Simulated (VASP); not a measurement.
A 63-atom supercell of C (diamond) holds Si on the C site with a neighbouring C vacancy in charge state -1. It is relaxed twice with PBE, for total moments of 1 and 3 μB. The energies are from single runs at these fixed geometries, with the moment held, computed with HSE06 screened hybrid, VASP's PBE PAW potentials (set 64) (plane waves; VASP). Settings: PREC = Normal, LREAL = Auto, ISYM = 0, NELECT = 253.0, EDIFF = 1E-5, 400 eV cut-off, 1×1×1 Γ-centred mesh, Gaussian smearing of 0.050 eV, potentials C Si.

The cell is charged, with a uniform compensating background. The supercell is sampled at Γ alone, which is coarse: total energies, pressure and levels can be off, energies of defects by several tenths of an eV.

Problem. Which spin state lies lower, and by how much?

Solution. The state with 1 μB lies lower, by 3.58 eV. To reach 3 μB, an electron has to go into a high spin-up level that is empty in the 1 μB state: the highest filled spin-up level is at 13.77 eV, against 10.17 eV. In the relaxed 3 μB cell, Si sits between the two vacant C sites, not on one of them.

The cell is a supercell with a defect, built from C (diamond). The cell's shape and the atomic positions come from PBE relaxations.
